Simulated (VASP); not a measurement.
# Be(0001), as cut: electronic structure

How does Be(0001) behave as a surface?

Calculated with VASP 6.6.1; LDA; plane waves and PAW (Be).

### Step 1. Starting point

The cell holds 7 atoms: 7 Be. Cell: a = 2.290 Å, b = 2.290 Å, c = 28.765 Å, α = 90.0°, β = 90.0°, γ = 60.0°. Vacuum lies along c.

Structure file:

```
Be
1.0
     2.29000    0.00000    0.00000
     1.14500    1.98320    0.00000
     0.00000    0.00000   28.76529
Be
7
Cartesian
  0.0000 0.0000 9.0000
  2.2900 1.3221 10.7942
  0.0000 0.0000 12.5884
  2.2900 1.3221 14.3826
  0.0000 0.0000 16.1769
  2.2900 1.3221 17.9711
  0.0000 0.0000 19.7653
```

### Step 2. Vacuum level and density of states

A static run writes the electrostatic potential without exchange and correlation (LVHAR), which is flat in the vacuum and gives the level to count from. The dipole correction cancels the field that unlike faces would set up across the vacuum.

INCAR reads:

```
SYSTEM = Be
PREC = Normal
ENCUT = 300
EDIFF = 1E-06
NELM = 120
ISMEAR = -1
SIGMA = 0.1
LREAL = .FALSE.
ALGO = Fast
GGA = CA
NBANDS = 25
LORBIT = 11
LWAVE = .FALSE.
LCHARG = .TRUE.
IDIPOL = 3
LDIPOL = .TRUE.
DIPOL = 0.5 0.5 0.5
LVHAR = .TRUE.
LVACPOTAV = .TRUE.
LELF = .TRUE.
NEDOS = 1500
```

POSCAR reads:

```
Be
1.0
    2.2900000000      0.0000000000      0.0000000000
    1.1450000000      1.9831981747      0.0000000000
    0.0000000000      0.0000000000     28.7652900000
Be
7
Direct
    0.0000000000      0.0000000000      0.3128770821
    0.6666666667      0.6666666667      0.3752513880
    0.0000000000      0.0000000000      0.4376256940
    0.6666666667      0.6666666667      0.5000000000
    0.0000000000      0.0000000000      0.5623743060
    0.6666666667      0.6666666667      0.6247486120
    0.0000000000      0.0000000000      0.6871229179
```

KPOINTS reads:

```
Automatic mesh
0
Gamma
21 21 1
0 0 0
```

PAW data sets: Be (LDA family, release 64).

Run with:

```sh
> mpirun -np 2 vasp_std
```

Log:

```text
[banner, memory and clock lines left out]
running    2 mpi-ranks, on    1 nodes
 distrk:  each k-point on    2 cores,    1 groups
 distr:  one band on    1 cores,    2 groups

 POSCAR found type information on POSCAR Be
 POSCAR found :  1 types and       7 ions
 LDA part: xc-table for (Slater(with rela. corr.)+CA(PZ))
 , standard interpolation
|                                                                             |
|           W    W    AA    RRRRR   N    N  II  N    N   GGGG   !!!           |
|           W    W   A  A   R    R  NN   N  II  NN   N  G    G  !!!           |
|           W    W  A    A  R    R  N N  N  II  N N  N  G       !!!           |
|           W WW W  AAAAAA  RRRRR   N  N N  II  N  N N  G  GGG   !            |
|           WW  WW  A    A  R   R   N   NN  II  N   NN  G    G                |
|           W    W  A    A  R    R  N    N  II  N    N   GGGG   !!!           |
|                                                                             |
|     The number of bands has been changed from the values supplied in        |
|     The orbitals not found in the WAVECAR file will be initialized with     |
|     random numbers, which is usually adequate. For correlated               |
|     calculations, however, you should redo the groundstate calculation.     |
|     I found NBANDS = 25. Now, NBANDS = 26.                                  |
|                                                                             |

 POSCAR, INCAR and KPOINTS ok, starting setup
 FFT: planning ... GRIDC
 FFT: planning ... GRID_SOFT
 FFT: planning ... GRID
 WAVECAR not read
 entering main loop
       N       E                     dE             d eps       ncg     rms          rms(c)
DAV:   1     0.744829594153E+01    0.74483E+01   -0.35068E+03  2504   0.265E+02
DAV:   2    -0.278796541895E+02   -0.35328E+02   -0.33084E+02  3284   0.747E+01
DAV:   3    -0.290478898797E+02   -0.11682E+01   -0.11438E+01  3300   0.110E+01
DAV:   4    -0.290633485551E+02   -0.15459E-01   -0.15446E-01  3456   0.133E+00
DAV:   5    -0.290637185747E+02   -0.37002E-03   -0.36998E-03  3406   0.185E-01    0.274E+00
RMM:   6    -0.284795260930E+02    0.58419E+00   -0.87471E-02  3080   0.769E-01    0.169E+00
RMM:   7    -0.283046199132E+02    0.17491E+00   -0.28413E-02  3054   0.417E-01    0.998E-01
RMM:   8    -0.282137251595E+02    0.90895E-01   -0.32105E-02  3242   0.438E-01    0.311E-01
RMM:   9    -0.282042102090E+02    0.95150E-02   -0.54687E-03  3351   0.190E-01    0.125E-01
RMM:  10    -0.282016591747E+02    0.25510E-02   -0.89433E-04  3392   0.804E-02    0.630E-02
RMM:  11    -0.282009979718E+02    0.66120E-03   -0.54484E-04  3356   0.514E-02    0.302E-02
RMM:  12    -0.282016992170E+02   -0.70125E-03   -0.32693E-04  3391   0.341E-02    0.141E-02
RMM:  13    -0.282019697881E+02   -0.27057E-03   -0.51966E-05  3379   0.146E-02    0.959E-03
RMM:  14    -0.282023474360E+02   -0.37765E-03   -0.26844E-05  3429   0.921E-03    0.373E-03
RMM:  15    -0.282024557509E+02   -0.10831E-03   -0.95297E-06  3299   0.495E-03    0.200E-03
RMM:  16    -0.282024845721E+02   -0.28821E-04   -0.21195E-06  3145   0.249E-03    0.905E-04
RMM:  17    -0.282025166604E+02   -0.32088E-04   -0.13501E-06  3067   0.176E-03    0.665E-04
RMM:  18    -0.282025265104E+02   -0.98500E-05   -0.27212E-07  2975   0.964E-04    0.487E-04
RMM:  19    -0.282025356064E+02   -0.90960E-05   -0.11882E-07  2822   0.781E-04    0.165E-04
RMM:  20    -0.282025370339E+02   -0.14275E-05   -0.27766E-08  2555   0.616E-04    0.968E-05
RMM:  21    -0.282025374509E+02   -0.41703E-06   -0.72689E-09  2364   0.470E-04
|                                                                             |
|           W    W    AA    RRRRR   N    N  II  N    N   GGGG   !!!           |
|           W    W   A  A   R    R  NN   N  II  NN   N  G    G  !!!           |
|           W    W  A    A  R    R  N N  N  II  N N  N  G       !!!           |
|           W WW W  AAAAAA  RRRRR   N  N N  II  N  N N  G  GGG   !            |
|           WW  WW  A    A  R   R   N   NN  II  N   NN  G    G                |
|           W    W  A    A  R    R  N    N  II  N    N   GGGG   !!!           |
|                                                                             |
|     Did not find any points to average over, which means that no vacuum     |
|     field-free region was found. Please increase the size of  your cell     |
|     in the dimension of the dipole correction to obtain accurate            |
|     workfunction values.                                                    |
|                                                                             |

   1 F= -.28202537E+02 E0= -.28180952E+02  d E =-.431706E-01
```

Run time: 23 s. Hardware: 2 MPI ranks of Intel Xeon 6975P-C (Granite Rapids), shared host; peak memory 0.25 GiB.

Lines that name or quote the potential files are left out of all logs, and their timing lines are given in words.

Parts of OUTCAR (step 2):

```text
ion  position               nearest neighbor table
   1  0.000  0.000  0.313-   2 2.23   2 2.23   2 2.23
   2  0.667  0.667  0.375-   1 2.23   1 2.23   1 2.23   3 2.23   3 2.23   3 2.23
   3  0.000  0.000  0.438-   2 2.23   4 2.23   2 2.23   4 2.23   2 2.23   4 2.23
   4  0.667  0.667  0.500-   3 2.23   5 2.23   3 2.23   5 2.23   3 2.23   5 2.23
   5  0.000  0.000  0.562-   6 2.23   4 2.23   6 2.23   4 2.23   6 2.23   4 2.23
   6  0.667  0.667  0.625-   7 2.23   7 2.23   7 2.23   5 2.23   5 2.23   5 2.23
   7  0.000  0.000  0.687-   6 2.23   6 2.23   6 2.23

  LATTYP: Found a hexagonal cell.
 ALAT       =     2.2900000000
 C/A-ratio  =    12.5612620086

 Subroutine GETGRP returns: Found 12 space group operations
 (whereof 12 operations were pure point group operations)

The static configuration has the point symmetry D_3h.

 Found     48 irreducible k-points:

   k-points           NKPTS =     48   k-points in BZ     NKDIM =     48   number of bands    NBANDS=     26

   dimension x,y,z NGX =    10 NGY =   10 NGZ =  126
   dimension x,y,z NGXF=    20 NGYF=   20 NGZF=  252

   ENCUT  =  300.0 eV  22.05 Ry    4.70 a.u.   3.23  3.23 40.62*2*pi/ulx,y,z

   NELECT =      14.0000    total number of electrons

 k-points in reciprocal lattice and weights: Automatic mesh
   0.00000000  0.00000000  0.00000000       0.002
   0.04761905 -0.00000000  0.00000000       0.014
   0.09523810  0.00000000  0.00000000       0.014
   0.14285714 -0.00000000  0.00000000       0.014
   0.19047619  0.00000000  0.00000000       0.014
   0.23809524 -0.00000000  0.00000000       0.014
   0.28571429 -0.00000000  0.00000000       0.014
   0.33333333 -0.00000000  0.00000000       0.014
   0.38095238  0.00000000  0.00000000       0.014
[...]
-0.38095238  0.28571429  0.00000000       0.027
  -0.33333333  0.33333333  0.00000000       0.005

 dipolmoment           0.000000      0.000000     -0.000000 electrons x Angstroem

 average (electrostatic) potential at core
       1 -36.6429       2 -36.8827       3 -37.1560       4 -37.2430       5 -37.1560
       6 -36.8827       7 -36.6429

 E-fermi :  -0.4052

 k-point     1 :       0.0000    0.0000    0.0000
  band No.  band energies     occupation
    ...
      4      -8.4170      2.00000
      5      -7.0719      2.00000
      6      -5.5903      2.00000
      7      -3.0280      2.00000
      8      -2.7428      2.00000
      9       2.2607      0.00000
     10       3.8939      0.00000
     11       4.5838      0.00000
     12       5.4288      0.00000
     13       5.4438      0.00000
    ...

 k-point     2 :       0.0476   -0.0000    0.0000
  band No.  band energies     occupation
    ...
      4      -8.3520      2.00000
      5      -7.0051      2.00000
      6      -5.5186      2.00000
      7      -2.9581      2.00000
      8      -2.6656      2.00000
      9       2.2914      0.00000
     10       3.9523      0.00000
     11       4.6616      0.00000
     12       5.5112      0.00000
     13       5.5115      0.00000
    ...

 k-point     3 :       0.0952    0.0000    0.0000
  band No.  band energies     occupation
    ...
      4      -8.1575      2.00000
      5      -6.8053      2.00000
      6      -5.3045      2.00000
      7      -2.7499      2.00000
      8      -2.4343      2.00000
      9       2.3810      0.00000
     10       4.1217      0.00000
     11       4.8937      0.00000
     12       5.7146      0.00000
     13       5.7577      0.00000
    ...

  Total       -4.6761331     -4.6761331     -1.2125331      0.0000000      0.0000000      0.0000000
  in kB      -57.3491645    -57.3491645    -14.8707832      0.0000000      0.0000000      0.0000000
  external PRESSURE =     -43.1897040 kB  Pullay stress =       0.0000000 kB

  energy-cutoff  :      300.00
  volume of cell :      130.64
      direct lattice vectors                 reciprocal lattice vectors
     2.290000000  0.000000000  0.000000000     0.436681223 -0.252118021  0.000000000
     1.145000000  1.983198175  0.000000000     0.000000000  0.504236043  0.000000000
     0.000000000  0.000000000 28.765290000     0.000000000  0.000000000  0.034764120

 POSITION                                       TOTAL-FORCE (eV/Angst)
 -----------------------------------------------------------------------------------
      0.00000      0.00000      9.00000        -0.000000      0.000000      0.055776
      2.29000      1.32213     10.79421        -0.000000     -0.000000      0.082209
      0.00000      0.00000     12.58843         0.000000     -0.000000      0.004308
      2.29000      1.32213     14.38265         0.000000      0.000000     -0.000000
      0.00000      0.00000     16.17686         0.000000     -0.000000     -0.004308
      2.29000      1.32213     17.97108        -0.000000     -0.000000     -0.082209
      0.00000      0.00000     19.76529         0.000000      0.000000     -0.055776
 -----------------------------------------------------------------------------------
    total drift:                                0.000000      0.000000      0.000000

  FREE ENERGIE OF THE ION-ELECTRON SYSTEM (eV)
  ---------------------------------------------------
  free  energy   TOTEN  =       -28.2025374509 eV

  energy  without entropy=      -28.1593668708  energy(sigma->0) =      -28.18095216

 vacuum level on the upper side and lower side of the slab         5.109         5.109

 total charge
# of ion       s       p       d       tot
------------------------------------------
    1        0.396   0.635   0.000   1.031
    2        0.408   0.732   0.000   1.140
    3        0.402   0.740   0.000   1.142
    4        0.400   0.742   0.000   1.142
    5        0.402   0.740   0.000   1.142
    6        0.408   0.732   0.000   1.140
    7        0.396   0.635   0.000   1.031
--------------------------------------------------
tot          2.812   4.958   0.000   7.770

[... 3 further parts left out ...]
```

Numbers from this step:

```yaml
electronic_cycles: 21
electrons: 14
free_energy_toten: -28.20 eV
energy_at_zero_smearing: -28.18 eV
fermi_energy: -0.4052 eV
metallic: yes
dos_at_the_fermi_level: 1.328 states/eV/cell
dipole_moment: 0, 0, 0 e·Å
vacuum_levels: 5.109, 5.109 eV
work_functions_of_the_upper_and_lower_face: 5.514, 5.514 eV
```

The density of states has structure finer than the step of the table below, so its rows give means over 0.5 eV, whole bins alone (the curve runs from -11.9 to 7.92 eV). Peaks (eV: height): total -3.29: 1.92, -2.48: 2.19, -1.27: 2.21, 2.27: 2.64, 3.08: 3.19, 4.53: 2.64, 5.90: 2.80; Be s -7.48: 0.425, -6.68: 0.439, -4.90: 0.377, 2.27: 0.507, 3.00: 0.460, 4.45: 0.374, 7.11: 0.446; Be p -2.48: 0.984, -1.27: 1.01, 2.27: 0.910, 3.08: 1.20, 4.53: 0.939, 5.82: 1.03, 7.51: 1.13.

Means over bins of 0.081 eV. Table of density of states by energy, zero at the Fermi level; means over each step; values in states/eV/cell:

| energy (eV) | total | Be s | Be p |
| --- | --- | --- | --- |
| -11.5 | 2.9e-5 | 1.2e-5 | 0 |
| -11.0 | 0.00859 | 0.00469 | 6.4e-5 |
| -10.5 | 0.159 | 0.0866 | 0.00421 |
| -10.0 | 0.352 | 0.182 | 0.0181 |
| -9.5 | 0.520 | 0.255 | 0.0406 |
| -9.0 | 0.681 | 0.313 | 0.0734 |
| -8.5 | 0.765 | 0.330 | 0.103 |
| -8.0 | 0.914 | 0.366 | 0.150 |
| -7.5 | 1.07 | 0.396 | 0.207 |
| -7.0 | 1.01 | 0.344 | 0.224 |
| -6.5 | 1.25 | 0.391 | 0.311 |
| -6.0 | 1.34 | 0.380 | 0.373 |
| -5.5 | 1.32 | 0.333 | 0.406 |
| -5.0 | 1.63 | 0.354 | 0.556 |
| -4.5 | 1.64 | 0.295 | 0.618 |
| -4.0 | 1.75 | 0.271 | 0.708 |
| -3.5 | 1.63 | 0.210 | 0.705 |
| -3.0 | 1.59 | 0.173 | 0.723 |
| -2.5 | 1.97 | 0.209 | 0.884 |
| -2.0 | 1.92 | 0.195 | 0.843 |
| -1.5 | 2.15 | 0.196 | 0.976 |
| -1.0 | 1.91 | 0.161 | 0.876 |
| -0.5 | 1.55 | 0.116 | 0.714 |
| 0.0 | 1.33 | 0.0795 | 0.632 |
| 0.5 | 0.989 | 0.0439 | 0.487 |
| 1.0 | 0.512 | 0.0162 | 0.255 |
| 1.5 | 0.699 | 0.0231 | 0.348 |
| 2.0 | 1.59 | 0.229 | 0.627 |
| 2.5 | 1.93 | 0.364 | 0.659 |
| 3.0 | 2.83 | 0.418 | 1.05 |
| 3.5 | 2.33 | 0.285 | 0.928 |
| 4.0 | 1.49 | 0.244 | 0.511 |
| 4.5 | 2.36 | 0.341 | 0.819 |
| 5.0 | 2.26 | 0.276 | 0.762 |
| 5.5 | 2.64 | 0.257 | 1.00 |
| 6.0 | 2.53 | 0.255 | 0.876 |
| 6.5 | 2.42 | 0.308 | 0.740 |
| 7.0 | 3.11 | 0.415 | 1.04 |
| 7.5 | 3.31 | 0.355 | 1.10 |

The planar average of the electrostatic potential oscillates, so the rows of the table below give means over windows of 1.83 Å about each position, cut where the curve ends. Its maxima inside the range that stand out by 2 % of the span (Å: eV): 9.9: -0.978, 11.6: -1.29, 13.5: -1.42, 15.3: -1.42, 17.1: -1.29, 18.8: -0.978. Its minima: 9.1: -9.74, 11.0: -10.1, 12.7: -10.5, 14.5: -10.6, 16.1: -10.5, 17.8: -10.1, 19.6: -9.74.

Zero at the Fermi level. Planar average of the electrostatic potential against height; means over each step:

| height (Å) | planar average of the electrostatic potential (eV) |
| --- | --- |
| 0.92 | 5.52 |
| 2.75 | 5.52 |
| 4.58 | 5.51 |
| 6.41 | 5.41 |
| 8.23 | -1.66 |
| 10.07 | -5.91 |
| 11.89 | -6.25 |
| 13.73 | -6.40 |
| 15.55 | -6.37 |
| 17.38 | -6.14 |
| 19.21 | -5.76 |
| 21.05 | 2.43 |
| 22.88 | 5.49 |
| 24.70 | 5.52 |
| 26.54 | 5.52 |
| 28.37 | 5.52 |

Density of states in the PAW spheres, an atom over height of the layer and energy from the Fermi level.

Ten even steps from '_' (0.054 states/eV) to '@' (0.243 states/eV), each cell a mean:
```
..............
==::..__..::==
**==..__..==**
**--::..::--**
@@++--::--++@@
@@++--::--++@@
##==========##
++==++**++==++
----++++++----
--==========--
--====++====--
::==++==++==::
--==++++++==--
::--++++++--::
::==========::
..::------::..
..----------..
..::::::::::..
..::------::..
__..........__
__::::::::::__
__..........__
```
Columns: height of the layer (Å) from 9 to 19.8; rows upwards: energy from the Fermi level (eV) from -7.9 to 0.5.

Force by atom:

| atom | x (eV/Å) | y (eV/Å) | z (eV/Å) | size |
| --- | --- | --- | --- | --- |
| Be1 | 0.0000 | 0.0000 | 0.0558 | 0.0558 |
| Be2 | 0.0000 | 0.0000 | 0.0822 | 0.0822 |
| Be3 | 0.0000 | 0.0000 | 0.0043 | 0.0043 |
| Be4 | 0.0000 | 0.0000 | 0.0000 | 0.0000 |
| Be5 | 0.0000 | 0.0000 | -0.0043 | 0.0043 |
| Be6 | 0.0000 | 0.0000 | -0.0822 | 0.0822 |
| Be7 | 0.0000 | 0.0000 | -0.0558 | 0.0558 |

ELF in the ca plane at fractional y = 0.000, with atoms of Be within 0.2 Å of it. It is the smooth field of the valence electrons, not physical close to the nuclei.

Ten even steps from '0' (0.00) to '9' (0.78), each cell a mean:
```
00268999840037999973004899986200244210000000
22368888852147888875225888886422454210000000
76677767765567766776556777777667775310000000
98776545777777644677777754567789986310000000
99876435677777533577777653467899986310000000
98776545777777644677777754567789986310000000
76677767765567766776556777777667775310000200
22368888852147888875225888886422454310000000
00268999840037999973004899986200243210000000
00158999840027999972003899986100133210000000
```
Columns run along c (16.0 Å, from fractional 0.30 to 0.86 of the cell), rows up along a (2.3 Å). Atoms in or near the plane, at fractional coordinates: Be at (0.31, 0.00), Be at (0.44, 0.00), Be at (0.56, 0.00), Be at (0.69, 0.00).

Valence density in the ca plane at fractional y = 0.000, with atoms of Be within 0.2 Å of it. It is the smooth field of the valence electrons, not physical close to the nuclei.

Values in e/Å³, 5 rows by 16 columns, each cell a mean:
```
0.18 0.25 0.28 0.25 0.22 0.27 0.27 0.20 0.26 0.28 0.24 0.17 0.07 0.01 0.00 0.00
0.25 0.25 0.26 0.25 0.25 0.25 0.25 0.25 0.25 0.26 0.25 0.23 0.07 0.01 0.00 0.00
0.25 0.24 0.24 0.24 0.25 0.24 0.24 0.25 0.24 0.25 0.25 0.23 0.07 0.01 0.00 0.00
0.23 0.25 0.27 0.25 0.25 0.26 0.26 0.24 0.26 0.27 0.25 0.22 0.07 0.01 0.00 0.00
0.13 0.25 0.28 0.24 0.19 0.27 0.27 0.17 0.26 0.28 0.24 0.12 0.07 0.01 0.00 0.00
```
Columns run along c (16.0 Å, from fractional 0.30 to 0.86 of the cell), rows up along a (2.3 Å). Atoms in or near the plane, at fractional coordinates: Be at (0.31, 0.00), Be at (0.44, 0.00), Be at (0.56, 0.00), Be at (0.69, 0.00).

Electrostatic potential energy in the ca plane at fractional y = 0.000, with atoms of Be within 0.2 Å of it. With pseudopotentials it is smooth inside the atoms' cores, unlike the true potential.

Ten even steps from '0' (-33 eV) to '9' (5 eV), each cell a mean:
```
02068888850116888874011788887301279999999999
31478778862147877886215787788621589999999999
77788767887778766787777876678877899999999999
88887656888888765788888875578888899999999999
77887667887778766788778876678877899999999999
54678777875367877787446887778744789999999999
00168888850027888874002788887400379999999999
06058888741606888873250788887234179999999999
```
Columns run along c (16.0 Å, from fractional 0.30 to 0.86 of the cell; values clipped at the 3rd and 97th percentile), rows up along a (2.3 Å). Atoms in or near the plane, at fractional coordinates: Be at (0.31, 0.00), Be at (0.44, 0.00), Be at (0.56, 0.00), Be at (0.69, 0.00).

The map of layer states is cut here 0.5 eV above the Fermi level, so it leaves out the states above that.

The vacuum level lies 5.51 eV above the Fermi level at the upper face; both faces agree, as the slab has next to no dipole.

The program found no field-free point at its default tolerance, but its printed level agrees with the flat part of the planar average.

On this mesh the fine structure of the density of states is sampling noise, and high empty states may be cut by the number of bands.

### Step 3. Putting the energies together

This step: slab, LDA; plane waves and PAW (VASP 6.6.1).

Derived from the runs above.

### Step 4. What came out

```json
{
  "work function of the clean slab": "5.51 eV"
}
```

**Reading.** The work function is 5.51 eV at both faces. No atom was relaxed. The cell in the plane was kept as given and was not relaxed here.

[Lines on the potential files, build, host, timing and source positions are cut from VASP's logs without a mark.]

[Logs are printed without paths, hosts, clocks, repeated set-up lines and the standing remarks that a program may print on its own settings, such as how far it seeks lower states.]

[Hosts, paths, dates, database ids (printed as entryN), source tags and the programs' standing remarks are cut or masked in the printed files.]

[Runs that stopped without an error message from VASP are left out.]

[In band tables of VASP the shares of atoms and orbitals are scaled to a sum of 1 inside the atoms' spheres.]
